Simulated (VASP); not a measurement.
# AlCl (P6_3mc) in VASP: band structure with RPBE

Aim: the band structure of AlCl with RPBE.

Everything below comes from runs of VASP 6.6.1. Logs are shortened: lines on timing, memory, paths and dates and some standing lists are left out, and cuts for length are marked.

## (1) The crystal as given

It takes space group P6_3mc (No. 186, hexagonal). The conventional cell has a = 3.980 Å, b = 3.980 Å, c = 6.529 Å, α = 90.00°, β = 90.00°, γ = 120.00°. Al (site symmetry 3m) has 4 Cl at 2.42 to 2.51 Å as nearest neighbours. Around Cl (site symmetry 3m) lie 4 Al at 2.42 to 2.51 Å.

The cell was built by a generator and needn't be a form met in nature.

## (2) Band structure, RPBE

Contents of run.py:

```python
from ase import Atoms
from ase.calculators.vasp import Vasp
from ase.dft.bandgap import bandgap

atoms = Atoms(
    ['Al', 'Al', 'Cl', 'Cl'],
    cell=[[3.97988499, 0.0, 0.0], [-1.98994249, 3.4466815, 0.0], [0.0, 0.0, 6.52857966]],
    scaled_positions=[[0.33333333, 0.66666667, 0.0], [0.66666667, 0.33333333, 0.5], [0.33333333, 0.66666667, 0.38499999], [0.66666667, 0.33333333, 0.88499999]],
    pbc=True,
)
calc = Vasp(
    directory='calc',
    xc='rpbe',
    pp='PBE',
    setups='recommended',
    prec='Accurate',
    encut=520,
    ediff=1e-07,
    ismear=0,
    sigma=0.05,
    lreal=False,
    lasph=True,
    nelm=80,
    algo='Normal',
    isif=2,
    lwave=False,
    lcharg=True,
    kpts=[8, 8, 4],
    gamma=True,
)
atoms.calc = calc

print('energy (eV):', atoms.get_potential_energy())
print('free energy (eV):', atoms.get_potential_energy(force_consistent=True))
efermi = calc.get_fermi_level()
print('Fermi level (eV):', efermi)
path = atoms.cell.bandpath(npoints=60, eps=1e-4)
print('path:', path.path)
calc.set(kpts=path.kpts, reciprocal=True, icharg=11, isym=0, lcharg=False)
calc.calculate(atoms)
print('gap on the path (eV):', bandgap(calc, efermi=efermi)[0])
print('direct gap on the path (eV):', bandgap(calc, efermi=efermi, direct=True)[0])
```

Potentials or basis: VASP PAW PBE potentials, release 64 (Al, Cl).

Run with:

```bash
$ python run.py
```

The program printed:

```text
energy (eV): -7.85538291
free energy (eV): -7.85554414
Fermi level (eV): 6.38029557
path: GMKGALHA,LM,KH
gap on the path (eV): 0.08000000000000007
direct gap on the path (eV): 0.14199999999999946
```

OUTCAR:

```text
ENCUT = 520.000000
   EDIFF = 1.00e-07
   GGA = RP
   PREC = Accurate
   ICHARG = 11
   ISIF = 2
   ISMEAR = 0
   ISYM = 0
   NELM = 80
   LASPH = .TRUE.
   LREAL = .FALSE.

 ion  position               nearest neighbor table
   1  0.333  0.667  0.000-   4 2.42   4 2.42   4 2.42   3 2.51
   2  0.667  0.333  0.500-   3 2.42   3 2.42   3 2.42   4 2.51
   3  0.333  0.667  0.385-   2 2.42   2 2.42   2 2.42   1 2.51
   4  0.667  0.333  0.885-   1 2.42   1 2.42   1 2.42   2 2.51

IMPORTANT INFORMATION: All symmetrisations will be switched off!
NOSYMM: (Re-)initialisation of all symmetry stuff for point group C_1.

----------------------------------------------------------------------------------------

                                     Primitive cell

  volume of cell :      89.5551

  direct lattice vectors                    reciprocal lattice vectors
     3.979884990  0.000000000  0.000000000     0.251263542  0.145067074  0.000000000
    -1.989942490  3.446681500  0.000000000     0.000000000  0.290134148  0.000000000
     0.000000000  0.000000000  6.528579660     0.000000000  0.000000000  0.153172673

  length of vectors
     3.979884990  3.979884983  6.528579660     0.290134147  0.290134148  0.153172673

  position of ions in fractional coordinates (direct lattice)
     0.333333330  0.666666670  0.000000000
     0.666666670  0.333333330  0.500000000
     0.333333330  0.666666670  0.384999990
     0.666666670  0.333333330  0.884999990

  ion indices of the primitive-cell ions
   primitive index   ion index
                 1           1
                 2           2
                 3           3
                 4           4

----------------------------------------------------------------------------------------

 KPOINTS: KPOINTS created by Atomic Simulation Env

Read explicit list of k-points.

 Found     60 k-points:

 Following reciprocal coordinates:
            Coordinates               Weight
  0.000000  0.000000  0.000000      0.016667
  0.062500  0.000000  0.000000      0.016667
  0.125000  0.000000  0.000000      0.016667
  0.187500  0.000000  0.000000      0.016667
  0.250000  0.000000  0.000000      0.016667
  0.312500  0.000000  0.000000      0.016667
[... 16 lines left out ...]
  0.000000  0.000000  0.125000      0.016667
  0.000000  0.000000  0.250000      0.016667
 [... further k-points ...]
   k-points           NKPTS =     60   k-points in BZ     NKDIM =     60   number of bands    NBANDS=     14
   number of dos      NEDOS =    301   number of ions     NIONS =      4
   total plane-waves  NPLWV =  45000
   dimension x,y,z NGX =    30 NGY =   30 NGZ =   50
   dimension x,y,z NGXF=    60 NGYF=   60 NGZF=  100
   ions per type =               2   2
   NGX,Y,Z   is equivalent  to a cutoff of  12.53, 12.53, 12.73 a.u.
   NGXF,Y,Z  is equivalent  to a cutoff of  25.06, 25.06, 25.46 a.u.
 SYSTEM =  unknown system
   PREC   = accura    normal or accurate (medium, high low for compatibility)
   ISTART =      0    job   : 0-new  1-cont  2-samecut
   ICHARG =     11    charge: 1-file 2-atom 10-const
   ISPIN  =      1    spin polarized calculation?
   LNONCOLLINEAR =      F non collinear calculations
   LSORBIT =      F    spin-orbit coupling
   LASPH  =      T    aspherical Exc in radial PAW
   ENCUT  =  520.0 eV  38.22 Ry    6.18 a.u.   7.40  7.40 12.14*2*pi/ulx,y,z
   NELM   =     80;   NELMIN=  2; NELMDL=  0     # of ELM steps
   EDIFF  = 0.1E-06   stopping-criterion for ELM
   LREAL  =      F    real-space projection
   EDIFFG = 0.1E-05   stopping-criterion for IOM
   NSW    =      0    number of steps for IOM
   IBRION =     -1    ionic relax: 0-MD 1-quasi-New 2-CG
   NFREE  =      0    steps in history (QN), initial steepest desc. (CG)
   ISIF   =      2    stress and relaxation
   ISYM   =      0    0-nonsym 1-usesym 2-fastsym
   POTIM  = 0.5000    time-step for ionic-motion
   TEBEG  =    0.0;   TEEND  =   0.0 temperature during run
   PSTRESS=    0.0 pullay stress
   NELECT =      20.0000    total number of electrons
   NUPDOWN=      -1.0000    fix difference up-down
   EMIN   =  10.00;   EMAX   =-10.00  energy-range for DOS
   EFERMI =   0.00;   METHOD = LEGACY
   ISMEAR =     0;   SIGMA  =   0.05  broadening in eV -4-tet -1-fermi 0-gaus
   EFERMI_NEDOS =   21; number of points for ismear=-14 and -15
   IALGO  =     38    algorithm
   IMIX   =      4    mixing-type and parameters
     AMIX     =   0.40;   BMIX     =  1.00
     AMIX_MAG =   1.60;   BMIX_MAG =  1.00
  volume/ion in A,a.u.               =      22.39       151.09
  Fermi-wavevector in a.u.,A,eV,Ry     =   0.993241  1.876954 13.422528  0.986528
  Thomas-Fermi vector in A             =   2.125109
   LORBIT       =      0    0 simple, 1 ext, 2 COOP (PROOUT), +10 PAW based schemes
   GGA     = RP    functional components
   LHFCALC =     F    Hartree Fock is set to
   AEXX    =    0.0000 exact exchange contribution
   IVDW    =     0    specifies the selected vdW correction
   LEPSILON=     F    determine dielectric tensor
   LRPA    =     F    only Hartree local field effects (RPA)
 non-spin polarized calculation
 Gauss-broadening in eV      SIGMA  =   0.05
  energy-cutoff  :      520.00
  volume of cell :       89.56
 maximum number of plane-waves:      2442
 NGX is ok and might be reduce to    30

 number of electron      19.9999996 magnetization

 Free energy of the ion-electron system (eV)
  ---------------------------------------------------
  ext. energy  EPLUGINS =         0.00000000
  ---------------------------------------------------
  free energy    TOTEN  =        -7.93403154 eV

  energy without entropy =       -7.93278591  energy(sigma->0) =       -7.93340873

 E-fermi :   6.3753     XC(G=0):  -8.7175

 val. band max:        6.3436903734   @ k =   0.2963   0.2963   0.0000
 cond. band min:       6.4237092604   @ k =   0.3333   0.3333   0.0000
 fundamental gap:      0.0800188869
 Fermi energy:         6.3753250778

 k-point     1 :       0.0000    0.0000    0.0000
  band No.  band energies     occupation
      1     -12.9847      2.00000
      2     -12.5920      2.00000
      3      -2.9179      2.00000
      4      -0.7825      2.00000
      5      -0.7825      2.00000
      6      -0.4704      2.00000
      7      -0.4704      2.00000
      8      -0.2801      2.00000
      9       2.4630      2.00000
     10       4.2326      2.00000
     11       8.1521      0.00000
     12       8.1521      0.00000
     13       8.4095      0.00000
     14       8.7777      0.00000

 k-point     2 :       0.0625    0.0000    0.0000
  band No.  band energies     occupation
      1     -12.9719      2.00000
      2     -12.5851      2.00000
      3      -2.8952      2.00000
      4      -0.8866      2.00000
      5      -0.8070      2.00000
      6      -0.6170      2.00000
      7      -0.4814      2.00000
      8      -0.2899      2.00000
      9       2.6333      2.00000
     10       4.3624      2.00000
     11       8.0371      0.00000
     12       8.2173      0.00000
     13       8.4480      0.00000
     14       8.6986      0.00000

 k-point     3 :       0.1250    0.0000    0.0000
  band No.  band energies     occupation
      1     -12.9349      2.00000
      2     -12.5655      2.00000
      3      -2.8303      2.00000
      4      -1.1634      2.00000
      5      -0.9610      2.00000
      6      -0.8740      2.00000
      7      -0.5142      2.00000
      8      -0.3219      2.00000
      9       3.0510      2.00000
     10       4.6951      2.00000
     11       7.7609      0.00000
     12       8.3935      0.00000
     13       8.4118      0.00000
     14       8.5931      0.00000

 k-point     4 :       0.1875    0.0000    0.0000
  band No.  band energies     occupation
      1     -12.8776      2.00000
      2     -12.5369      2.00000
      3      -2.7355      2.00000
      4      -1.5352      2.00000
      5      -1.3530      2.00000
      6      -0.9677      2.00000
      7      -0.5653      2.00000
      8      -0.3791      2.00000
      9       3.5654      2.00000
     10       5.0889      2.00000
     11       7.4562      0.00000
     12       8.0837      0.00000
     13       8.6110      0.00000
     14       8.6147      0.00000

 k-point     5 :       0.2500    0.0000    0.0000
  band No.  band energies     occupation
      1     -12.8060      2.00000
      2     -12.5050      2.00000
      3      -2.6466      2.00000
      4      -1.9099      2.00000
      5      -1.6987      2.00000
      6      -1.0703      2.00000
      7      -0.6270      2.00000
      8      -0.4645      2.00000
      9       4.0709      2.00000
     10       5.3704      2.00000
     11       7.2017      0.00000
[... 276 lines left out ...]
 k-point    22 :       0.0000    0.0000    0.0000
  band No.  band energies     occupation
      1     -12.9847      2.00000
      2     -12.5920      2.00000
      3      -2.9179      2.00000
      4      -0.7825      2.00000
      5      -0.7825      2.00000
      6      -0.4704      2.00000
      7      -0.4704      2.00000
      8      -0.2801      2.00000
      9       2.4630      2.00000
     10       4.2326      2.00000
     11       8.1521      0.00000
     12       8.1521      0.00000
     13       8.4095      0.00000
     14       8.7780      0.00000

 k-point    23 :       0.0000    0.0000    0.1250
  band No.  band energies     occupation
      1     -12.9708      2.00000
      2     -12.6082      2.00000
      3      -2.8490      2.00000
      4      -0.7712      2.00000
      5      -0.7712      2.00000
      6      -0.4829      2.00000
      7      -0.4829      2.00000
      8      -0.4683      2.00000
      9       2.6652      2.00000
     10       4.2472      2.00000
     11       8.1642      0.00000
     12       8.1642      0.00000
     13       8.2836      0.00000
     14       8.6265      0.00000

 k-point    24 :       0.0000    0.0000    0.2500
  band No.  band energies     occupation
      1     -12.9310      2.00000
      2     -12.6537      2.00000
      3      -2.6469      2.00000
      4      -0.9046      2.00000
      5      -0.7388      2.00000
      6      -0.7388      2.00000
      7      -0.5182      2.00000
      8      -0.5182      2.00000
      9       3.1303      2.00000
     10       4.2693      2.00000
     11       8.0003      0.00000
     12       8.2077      0.00000
     13       8.2077      0.00000
     14       8.2628      0.00000

 [... further k-points ...]
[... 5 lines left out ...]
  --------------------------------------------------------------------------------------
  -------------------------------------------------------------------------------------
  Total       12.4864074     14.7754485     11.2099313     -3.2903156     -0.0000152      0.0000158
  in kB      223.3869000    264.3387738    200.5502245    -58.8650817     -0.0002719      0.0002824
  external PRESSURE =     229.4252994 kB  Pullay stress =       0.0000000 kB

 VOLUME and BASIS-vectors are now :
 -----------------------------------------------------------------------------
  energy-cutoff  :      520.00
  volume of cell :       89.56
      direct lattice vectors                 reciprocal lattice vectors
     3.979884990  0.000000000  0.000000000     0.251263542  0.145067074  0.000000000
    -1.989942490  3.446681500  0.000000000     0.000000000  0.290134148  0.000000000
     0.000000000  0.000000000  6.528579660     0.000000000  0.000000000  0.153172673

 POSITION                                       TOTAL-FORCE (eV/Angst)
 -----------------------------------------------------------------------------------
     -0.00000      2.29779      0.00000         0.505017      0.260649      0.128760
      1.98994      1.14889      3.26429        -0.505024     -0.260643      0.128759
     -0.00000      2.29779      2.51350         0.273352      0.120628     -0.128757
      1.98994      1.14889      5.77779        -0.273345     -0.120634     -0.128762
 -----------------------------------------------------------------------------------
    total drift:                               -0.000011      0.000044      0.001677

  FREE ENERGIE OF THE ION-ELECTRON SYSTEM (eV)
  ---------------------------------------------------
  free  energy   TOTEN  =        -7.9340315388 eV

  energy  without entropy=       -7.9327859125  energy(sigma->0) =       -7.93340873
```

INCAR:

```text
ENCUT = 520.000000
SIGMA = 0.050000
EDIFF = 1.00e-07
ALGO = Normal
GGA = RP
PREC = Accurate
ICHARG = 11
ISIF = 2
ISMEAR = 0
ISYM = 0
NELM = 80
LASPH = .TRUE.
LCHARG = .FALSE.
LWAVE = .FALSE.
LREAL = .FALSE.
```

It took 68 s on 1 thread of Intel Xeon Platinum 8488C (Sapphire Rapids), shared host; peak memory 0.22 GiB.

What came out:

- Band gap along the path: 0.08 eV, indirect (least direct gap 0.14 eV)

Levels at the corners of the path, in eV from the Fermi level:
| point | band 7 | band 8 | band 9 | band 10 | band 11 | band 12 | band 13 | band 14 |
| --- | --- | --- | --- | --- | --- | --- | --- | --- |
| Γ | -6.85 | -6.66 | -3.92 | -2.15 | 1.77 | 1.77 | 2.03 | 2.40 |
| M | -7.28 | -7.17 | -1.35 | -1.06 | 0.06 | 1.16 | 2.33 | 2.71 |
| K | -7.61 | -7.61 | -0.12 | -0.12 | 0.04 | 1.73 | 2.16 | 2.16 |
| Γ | -6.85 | -6.66 | -3.92 | -2.15 | 1.77 | 1.77 | 2.03 | 2.40 |
| A | -7.01 | -7.01 | -2.35 | -2.35 | 1.30 | 1.30 | 2.06 | 2.06 |
| L | -7.31 | -7.31 | -1.41 | -1.41 | 0.29 | 0.29 | 2.88 | 2.88 |
| H | -7.15 | -7.15 | -0.64 | -0.64 | 1.12 | 1.12 | 1.45 | 1.45 |
| A | -7.01 | -7.01 | -2.35 | -2.35 | 1.30 | 1.30 | 2.06 | 2.06 |
| L | -7.31 | -7.31 | -1.41 | -1.41 | 0.29 | 0.29 | 2.88 | 2.88 |
| M | -7.28 | -7.17 | -1.35 | -1.06 | 0.06 | 1.16 | 2.33 | 2.71 |
| K | -7.61 | -7.61 | -0.12 | -0.12 | 0.04 | 1.73 | 2.16 | 2.16 |
| H | -7.15 | -7.15 | -0.64 | -0.64 | 1.12 | 1.12 | 1.45 | 1.45 |

Caveat: the log is that of the step along the path at fixed density, whose energy, stress, charges and moments have no meaning; the PAW data sets were made with another functional, which shifts forces and pressure a little.

## (3) For comparison

An earlier run on the cell as given: functional PBE; potentials or basis VASP PAW PBE potentials, release 64 (Al, Cl); cutoff 520 eV; k mesh 8 × 8 × 4; occupations fermi-dirac, width 0.05 eV; no spin polarisation.

* Pressure: 18.5 GPa
* Largest force: 0.235 eV/Å
* Band gap on the k mesh: 0.12 eV, indirect (least direct gap 0.13 eV)
